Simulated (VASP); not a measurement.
BiSb (space group R3m): the band gap from VASP (plane waves, PAW) at several levels of theory. Gaps are without spin-orbit coupling, which is strong in bismuth and can change or close gaps as small as these, so they don't show that the real material is a semiconductor. Each level names its cell: its own relaxed one, PBE's, or the starting one. A gap is the smallest over the k-mesh and a band path; HSE06 has a 6×6×6 mesh and named points in place of the path. These leave out the k-point where r2SCAN has its valence-band maximum, so the HSE06 gap may be too large.

| level | band gap (eV) |
|---|---|
| r2SCAN (own cell) | 0.10 |
| HSE06 (PBE cell) | 0.28 |

The cell of the r2SCAN (own cell) run:

```xyz
2
Lattice="2.2258 1.2851 3.9627 -2.2258 1.2851 3.9627 0.0000 -2.5701 3.9627" Properties=species:S:1:pos:R:3 pbc="T T T"
Sb     0.0000     0.0000     9.1317
Bi     0.0000     0.0000     2.7563
```

Only levels that ran to the end are used. Left out are those held back, those with too coarse a band path, GW runs whose mesh misses a band edge, hybrids' fits of cells that aren't cubic and levels without matching references; a question may draw on a part of the rest.

The structure comes from a computed database's BiSb entry (R3m); how it stands against other phases isn't given here.
